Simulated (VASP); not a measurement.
OSZICAR of a VASP run on NaI (rock salt):

**OSZICAR**
```
       N       E                     dE             d eps       ncg     rms          rms(c)
DAV:   1     0.743617948154E+02    0.74362E+02   -0.68521E+03   448   0.116E+03
DAV:   2     0.874380391765E+00   -0.73487E+02   -0.69190E+02   471   0.228E+02
DAV:   3    -0.528054180215E+01   -0.61549E+01   -0.61187E+01   535   0.683E+01
DAV:   4    -0.545353736410E+01   -0.17300E+00   -0.17290E+00   503   0.119E+01
DAV:   5    -0.545959054371E+01   -0.60532E-02   -0.60531E-02   541   0.229E+00    0.161E+00
DAV:   6    -0.539472002718E+01    0.64871E-01   -0.91809E-02   515   0.200E+00    0.110E+00
DAV:   7    -0.538531662088E+01    0.94034E-02   -0.76914E-02   506   0.170E+00    0.592E-01
DAV:   8    -0.538754338047E+01   -0.22268E-02   -0.56238E-03   458   0.727E-01    0.158E-01
DAV:   9    -0.538750637580E+01    0.37005E-04   -0.15121E-04   512   0.136E-01    0.467E-02
DAV:  10    -0.538752141993E+01   -0.15044E-04   -0.45804E-05   500   0.816E-02    0.735E-03
DAV:  11    -0.538752172223E+01   -0.30230E-06   -0.50543E-06   488   0.252E-02    0.201E-03
DAV:  12    -0.538752200502E+01   -0.28278E-06   -0.56159E-07   491   0.606E-03    0.113E-03
DAV:  13    -0.538752205693E+01   -0.51909E-07   -0.79839E-09   313   0.104E-03
   1 F= -.58321661E+01 E0= -.58321661E+01  d E =-.598991E-15
```

Problem. Which electronic solver shows in the log?

Solution. It is blocked Davidson (ALGO = Normal, or the opening steps of other solvers). The INCAR had ALGO = Normal.

Problem. Can the final energy be trusted as converged?

Solution. Self-consistency was reached. It stopped with EDIFF = 1E-7, NELM = 100 (PBE GGA with D3 dispersion (zero damping), plane waves, VASP's PBE PAW potentials (set 64)).

The compound is NaI in the rock salt structure. This cell is one point of a volume scan, at 1.06 of the reference volume.
